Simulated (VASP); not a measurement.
# EuAgP (P1) in VASP: single point with PBE

Aim: the single point of EuAgP with PBE.

All numbers are computed with VASP 6.6.1; they aren't measurements. Logs are shortened: lines on timing, memory, paths and dates and some standing lists are left out, and cuts for length are marked.

### 1 The crystal as given

The typed cell holds 6 atoms: a = 4.326 Å, b = 4.325 Å, c = 8.000 Å, α = 92.92°, β = 93.45°, γ = 61.84°.

The cell was built by a generator and needn't be a form met in nature.

### 2 Single point, PBE, collinear spin, twin_end start

INCAR reads:

```
PREC = Accurate
ENCUT = 520
EDIFF = 1E-6
ISMEAR = -5
SIGMA = 0.1
LREAL = F
LASPH = T
NELM = 150
ALGO = Normal
ISIF = 2
LWAVE = F
LCHARG = T
ISPIN = 2
MAGMOM = 0.01 0 -0.06 -0.05 7.44 7.34
LORBIT = 11
LMAXMIX = 6
GGA = PE
LELF = T
LVHAR = T
NBANDS = 46
```

KPOINTS reads:

```
regular mesh
0
Gamma
  5 5 3
```

POSCAR reads:

```
EuAgP
1.0
    2.2227350000      3.7090270000     -0.1313240000
   -2.2220660000      3.7086410000     -0.1115500000
   -0.0362500000     -0.2570610000      7.9954060000
Ag P Eu
2 2 2
Direct
    0.3259550000      0.3037990000      0.7580900000
    0.6730780000      0.7015290000      0.2736590000
    0.3311940000      0.3718370000      0.2469400000
    0.6816990000      0.6746620000      0.7251910000
    0.9543600000      0.0295630000      0.9887490000
    0.0012510000      0.9830230000      0.4895720000
```

Potentials or basis: VASP PAW PBE potentials, release 64 (Ag, P, Eu).

Command:

```bash
cat potpaw_PBE.64/Ag/POTCAR potpaw_PBE.64/P/POTCAR potpaw_PBE.64/Eu/POTCAR > POTCAR
mpirun -np 1 vasp_std > vasp.out
```

OUTCAR:

```text
PREC = Accurate
   ENCUT = 520
   EDIFF = 1E-6
   ISMEAR = -5
   LREAL = F
   LASPH = T
   NELM = 150
   ISIF = 2
   ISPIN = 2
   LORBIT = 11
   GGA = PE

 ion  position               nearest neighbor table
   1  0.326  0.304  0.758-   4 2.42   4 2.48   4 2.73   5 2.96   6 3.11   5 3.13   5 3.29   6 3.41
                             6 3.42
   2  0.673  0.702  0.274-   3 2.49   3 2.53   3 2.57   6 2.76   6 3.16   6 3.28   5 3.31   5 3.38
                             5 3.49
   3  0.331  0.372  0.247-   2 2.49   2 2.53   2 2.57   6 3.01   6 3.17   5 3.21
   4  0.682  0.675  0.725-   1 2.42   1 2.48   1 2.73   5 3.04   6 3.09   6 3.14   6 3.20
   5  0.954  0.030  0.989-   1 2.96   4 3.04   1 3.13   3 3.21   1 3.29   2 3.31   2 3.38   2 3.49

   6  0.001  0.983  0.490-   2 2.76   3 3.01   4 3.09   1 3.11   4 3.14   2 3.16   3 3.17   4 3.20
                             2 3.28   1 3.41   1 3.42

  LATTYP: Found a triclinic cell.
 ALAT       =     4.3260464815
 B/A-ratio  =     1.0274612214
 C/A-ratio  =     1.8491755684
 COS(alpha) =     0.0089806172
 COS(beta)  =     0.0602197692
 COS(gamma) =     0.5140072658

  Lattice vectors:

 A1 = (   2.2227350000,   3.7090270000,  -0.1313240000)
 A2 = (   4.4448010000,   0.0003860000,  -0.0197740000)
 A3 = (   0.0362500000,   0.2570610000,  -7.9954060000)

Analysis of symmetry for initial positions (statically):
=====================================================================
 Subroutine PRICEL returns:
 Original cell was already a primitive cell.

 Routine SETGRP: Setting up the symmetry group for a
 triclinic supercell.

 Subroutine GETGRP returns: Found  1 space group operations
 (whereof  1 operations were pure point group operations)
 out of a pool of  2 trial point group operations.

The static configuration has the point symmetry C_1 .

Analysis of symmetry for dynamics (positions and initial velocities):
=====================================================================
 Subroutine PRICEL returns:
 Original cell was already a primitive cell.

 Routine SETGRP: Setting up the symmetry group for a
 triclinic supercell.

 Subroutine GETGRP returns: Found  1 space group operations
 (whereof  1 operations were pure point group operations)
 out of a pool of  2 trial point group operations.

The dynamic configuration has the point symmetry C_1 .

Analysis of structural, dynamic, and magnetic symmetry:
=====================================================================
 Subroutine PRICEL returns:
 Original cell was already a primitive cell.

 Routine SETGRP: Setting up the symmetry group for a
 triclinic supercell.

 Subroutine GETGRP returns: Found  1 space group operations
 (whereof  1 operations were pure point group operations)
 out of a pool of  2 trial point group operations.

The overall configuration has the point symmetry C_1 .

 Subroutine INISYM returns: Found  1 space group operations
 (whereof  1 operations are pure point group operations),
 and found     1 'primitive' translations

----------------------------------------------------------------------------------------

                                     Primitive cell

  volume of cell :     131.6631

  direct lattice vectors                    reciprocal lattice vectors
     2.222735000  3.709027000 -0.131324000     0.224994073  0.134968450  0.005359473
    -2.222066000  3.708641000 -0.111550000    -0.224978906  0.134942207  0.003318517
    -0.036250000 -0.257061000  7.995406000     0.000556660  0.004099529  0.125206151

  length of vectors
     4.326046481  4.324816618  7.999619461     0.262426255  0.262366004  0.125274483

  position of ions in fractional coordinates (direct lattice)
     0.325955000  0.303799000  0.758090000
     0.673078000  0.701529000  0.273659000
     0.331194000  0.371837000  0.246940000
     0.681699000  0.674662000  0.725191000
     0.954360000  0.029563000  0.988749000
     0.001251000  0.983023000  0.489572000

  ion indices of the primitive-cell ions
   primitive index   ion index
                 1           1
                 2           2
                 3           3
                 4           4
                 5           5
                 6           6

----------------------------------------------------------------------------------------

 KPOINTS: regular mesh

Automatic generation of k-mesh.
 Grid dimensions read from file:
 generate k-points for:    5    5    3

 Generating k-lattice:

  Cartesian coordinates                     Fractional coordinates (reciprocal lattice)
     0.044998815  0.026993690  0.001071895     0.200000000  0.000000000 -0.000000000
    -0.044995781  0.026988441  0.000663703     0.000000000  0.200000000  0.000000000
     0.000185553  0.001366510  0.041735384    -0.000000000 -0.000000000  0.333333333

  Length of vectors
     0.052485251  0.052473201  0.041758161

  Shift w.r.t. Gamma in fractional coordinates (k-lattice)
     0.000000000  0.000000000  0.000000000

 TETIRR: Found    222 inequivalent tetrahedra from      450

 Subroutine IBZKPT returns following result:
 ===========================================

 Found     38 irreducible k-points:

 Following reciprocal coordinates:
            Coordinates               Weight
  0.000000  0.000000  0.000000      1.000000
  0.200000 -0.000000 -0.000000      2.000000
  0.400000 -0.000000  0.000000      2.000000
 -0.000000  0.200000 -0.000000      2.000000
  0.200000  0.200000 -0.000000      2.000000
  0.400000  0.200000 -0.000000      2.000000
[... 16 lines left out ...]
 -0.200000  0.200000  0.333333      2.000000
  0.000000  0.400000  0.333333      2.000000
 [... further k-points ...]
   k-points           NKPTS =     38   k-points in BZ     NKDIM =     38   number of bands    NBANDS=     46
   number of dos      NEDOS =    301   number of ions     NIONS =      6
   total plane-waves  NPLWV =  61440
   dimension x,y,z NGX =    32 NGY =   32 NGZ =   60
   dimension x,y,z NGXF=    64 NGYF=   64 NGZF=  120
   ions per type =               2   2   2
   NGX,Y,Z   is equivalent  to a cutoff of  12.30, 12.30, 12.47 a.u.
   NGXF,Y,Z  is equivalent  to a cutoff of  24.59, 24.60, 24.94 a.u.
 SYSTEM =  unknown system
   PREC   = accura    normal or accurate (medium, high low for compatibility)
   ISTART =      0    job   : 0-new  1-cont  2-samecut
   ICHARG =      2    charge: 1-file 2-atom 10-const
   ISPIN  =      2    spin polarized calculation?
   LNONCOLLINEAR =      F non collinear calculations
   LSORBIT =      F    spin-orbit coupling
   LASPH  =      T    aspherical Exc in radial PAW
   ENCUT  =  520.0 eV  38.22 Ry    6.18 a.u.   8.04  8.04 14.87*2*pi/ulx,y,z
   NELM   =    150;   NELMIN=  2; NELMDL= -5     # of ELM steps
   EDIFF  = 0.1E-05   stopping-criterion for ELM
   LREAL  =      F    real-space projection
   EDIFFG = 0.1E-04   stopping-criterion for IOM
   NSW    =      0    number of steps for IOM
   IBRION =     -1    ionic relax: 0-MD 1-quasi-New 2-CG
   NFREE  =      0    steps in history (QN), initial steepest desc. (CG)
   ISIF   =      2    stress and relaxation
   ISYM   =      2    0-nonsym 1-usesym 2-fastsym
   POTIM  = 0.5000    time-step for ionic-motion
   TEBEG  =    0.0;   TEEND  =   0.0 temperature during run
   PSTRESS=    0.0 pullay stress
   NELECT =      66.0000    total number of electrons
   NUPDOWN=      -1.0000    fix difference up-down
   EMIN   =  10.00;   EMAX   =-10.00  energy-range for DOS
   EFERMI =   0.00;   METHOD = LEGACY
   ISMEAR =    -5;   SIGMA  =   0.10  broadening in eV -4-tet -1-fermi 0-gaus
   EFERMI_NEDOS =   21; number of points for ismear=-14 and -15
   IALGO  =     38    algorithm
   IMIX   =      4    mixing-type and parameters
     AMIX     =   0.40;   BMIX     =  1.00
     AMIX_MAG =   1.60;   BMIX_MAG =  1.00
  volume/ion in A,a.u.               =      21.94       148.08
  Fermi-wavevector in a.u.,A,eV,Ry     =   1.300473  2.457538 23.010594  1.691231
  Thomas-Fermi vector in A             =   2.431670
   LORBIT       =     11    0 simple, 1 ext, 2 COOP (PROOUT), +10 PAW based schemes
   GGA     = PE    functional components
   LHFCALC =     F    Hartree Fock is set to
   AEXX    =    0.0000 exact exchange contribution
   IVDW    =     0    specifies the selected vdW correction
   LEPSILON=     F    determine dielectric tensor
   LRPA    =     F    only Hartree local field effects (RPA)
 spin polarized calculation
 Fermi weights with tetrahedron method with Bloechl corrections
  energy-cutoff  :      520.00
  volume of cell :      131.66
 maximum number of plane-waves:      3574
   NGX = 17   NGY = 17   NGZ = 29

 number of electron      65.9999999 magnetization      14.0000265

 Free energy of the ion-electron system (eV)
  ---------------------------------------------------
  ext. energy  EPLUGINS =         0.00000000
  ---------------------------------------------------
  free energy    TOTEN  =       -43.27248899 eV

  energy without entropy =      -43.27248899  energy(sigma->0) =      -43.27248899

 E-fermi :   6.0218     XC(G=0): -10.6445

 val. band max:        6.0872459190   @ k =  -0.0000   0.0000   0.3333
 cond. band min:       5.9446180258   @ k =  -0.4000  -0.4000   0.3333
 fundamental gap:     -0.1426278932
 Fermi energy:         6.0218312857

 spin component 1

 k-point     1 :       0.0000    0.0000    0.0000
  band No.  band energies     occupation
      1     -35.4883      1.00000
      2     -35.3798      1.00000
      3     -14.4649      1.00000
      4     -14.2669      1.00000
      5     -14.2368      1.00000
      6     -14.2226      1.00000
[... 37 lines left out ...]
     44       7.2444      0.00000
     45       7.3516      0.00000

 k-point     2 :       0.2000   -0.0000   -0.0000
  band No.  band energies     occupation
      1     -35.4867      1.00000
      2     -35.3782      1.00000
      3     -14.4469      1.00000
      4     -14.3133      1.00000
      5     -14.2486      1.00000
      6     -14.2327      1.00000
[... 1048 lines left out ...]
 k-point    24 :       0.0000    0.4000    0.3333
  band No.  band energies     occupation
      1     -35.4840      1.00000
      2     -35.3756      1.00000
      3     -14.3775      1.00000
      4     -14.3468      1.00000
      5     -14.3037      1.00000
      6     -14.2767      1.00000
[... 37 lines left out ...]
     44       8.0580      0.00000
     45       9.0503      0.00000

 [... further k-points ...]

 spin component 2

 k-point     1 :       0.0000    0.0000    0.0000
  band No.  band energies     occupation
      1     -32.3979      1.00000
      2     -32.3130      1.00000
      3     -12.3274      1.00000
      4     -12.0348      1.00000
      5     -12.0053      1.00000
      6     -11.9721      1.00000
[... 37 lines left out ...]
     44      10.5782      0.00000
     45      10.5842      0.00000

 k-point     2 :       0.2000   -0.0000   -0.0000
  band No.  band energies     occupation
      1     -32.3956      1.00000
      2     -32.3107      1.00000
      3     -12.2947      1.00000
      4     -12.0952      1.00000
      5     -12.0349      1.00000
      6     -11.9858      1.00000
[... 1048 lines left out ...]
 k-point    24 :       0.0000    0.4000    0.3333
  band No.  band energies     occupation
      1     -32.3917      1.00000
      2     -32.3072      1.00000
      3     -12.1919      1.00000
      4     -12.1439      1.00000
      5     -12.1165      1.00000
      6     -12.0421      1.00000
[... 37 lines left out ...]
     44      10.5961      0.00000
     45      10.6072      0.00000

 [... further k-points ...]

 [bands above 45 left out]

------------------------ aborting loop because EDIFF is reached ----------------------------------------

  FORCE on cell =-STRESS in cart. coord.  units (eV):
  Direction    XX          YY          ZZ          XY          YZ          ZX
  --------------------------------------------------------------------------------------
  -------------------------------------------------------------------------------------
  Total        0.7360008      3.9605197      1.4069065      0.6116690      2.9931255      0.1576387
  in kB        8.9562218     48.1946365     17.1203154      7.4432569     36.4226430      1.9182685
  external PRESSURE =      24.7570579 kB  Pullay stress =       0.0000000 kB

 VOLUME and BASIS-vectors are now :
 -----------------------------------------------------------------------------
  energy-cutoff  :      520.00
  volume of cell :      131.66
      direct lattice vectors                 reciprocal lattice vectors
     2.222735000  3.709027000 -0.131324000     0.224994073  0.134968450  0.005359473
    -2.222066000  3.708641000 -0.111550000    -0.224978906  0.134942207  0.003318517
    -0.036250000 -0.257061000  7.995406000     0.000556660  0.004099529  0.125206151

 POSITION                                       TOTAL-FORCE (eV/Angst)
 -----------------------------------------------------------------------------------
      0.02197      2.14078      5.98454        -0.580384      0.708654     -0.337143
     -0.07269      5.02784      2.02137        -0.091196     -0.798432     -0.968193
     -0.09904      2.54394      1.88941         0.237708     -0.406509     -0.359667
     -0.01020      4.84410      5.63341         0.213690     -0.708557      0.107401
      2.01976      3.39522      7.77682         0.419342      0.314884      0.707328
     -2.19931      3.52447      3.80451        -0.199159      0.889959      0.850274
 -----------------------------------------------------------------------------------
    total drift:                               -0.001083     -0.001355      0.000130

  FREE ENERGIE OF THE ION-ELECTRON SYSTEM (eV)
  ---------------------------------------------------
  free  energy   TOTEN  =       -43.2724889855 eV

  energy  without entropy=      -43.2724889855  energy(sigma->0) =      -43.27248899

 total charge

# of ion       s       p       d       f       tot
--------------------------------------------------
    1        0.493   0.388   9.130   0.000  10.012
    2        0.487   0.396   9.134   0.000  10.017
    3        1.015   1.455   0.000   0.000   2.469
    4        1.017   1.459   0.000   0.000   2.475
    5        2.034   5.749   0.323   6.650  14.757
    6        2.038   5.752   0.377   6.624  14.792
--------------------------------------------------
tot          7.084  15.199  18.965  13.274  54.522

 magnetization (x)

# of ion       s       p       d       f       tot
--------------------------------------------------
    1        0.007   0.022  -0.005   0.000   0.025
    2        0.009   0.019  -0.007   0.000   0.021
    3       -0.004  -0.046   0.000   0.000  -0.050
    4       -0.004  -0.045   0.000   0.000  -0.049
    5       -0.011  -0.109   0.095   6.622   6.596
    6       -0.010  -0.108   0.096   6.585   6.563
--------------------------------------------------
tot         -0.014  -0.266   0.179  13.207  13.106
```

Run time: 27 min. Hardware: 1 thread of AMD EPYC 7R13 (Zen 3), shared host; peak memory 0.53 GiB.

Results:

```
Free energy                                           : -43.2725 eV
Pressure                                              : 2.5 GPa
Largest force                                         : 1.258 eV/Å
Band gap on the k mesh                                : none (metal or under the smearing width)
Net moment                                            : 14.00 μB per cell
Site moments                                          : Ag +0.03, +0.02; P -0.05; Eu +6.60, +6.56 μB
Valence electrons inside the program's atomic spheres : Ag 10.01, 10.02; P 2.47, 2.48; Eu 14.76, 14.79
```

Forces on the atoms (eV/Å):
```
Ag  -0.580  0.709 -0.337
Ag  -0.091 -0.798 -0.968
P    0.238 -0.407 -0.360
P    0.214 -0.709  0.107
Eu   0.419  0.315  0.707
Eu  -0.199  0.890  0.850
```

Stress tensor (GPa, compression positive):
```
0.90 0.74 0.19
0.74 4.82 3.64
0.19 3.64 1.71
```

Levels at points of the mesh, in eV from the Fermi level:
Spin up:
```tsv
k point	band 37	band 38	band 39	band 40	band 41	band 42	band 43	band 44
(0.00, 0.00, 0.00)	-0.27	-0.11	-0.01	0.25	0.37	0.43	1.01	1.22
```
Spin down:
```tsv
k point	band 24	band 25	band 26	band 27	band 28	band 29
(0.00, 0.00, 0.00)	-1.00	-0.55	-0.28	0.27	0.84	1.02
```

Caveat: spin-orbit coupling is left out, which moves the levels of the heavy elements; without U or exact exchange the f levels are misplaced, which can shift volumes; forces of over 1 eV/Å show positions far from the minimum, so gaps and moduli don't describe the material at rest; tetrahedron occupations give inexact forces and stress in metals.
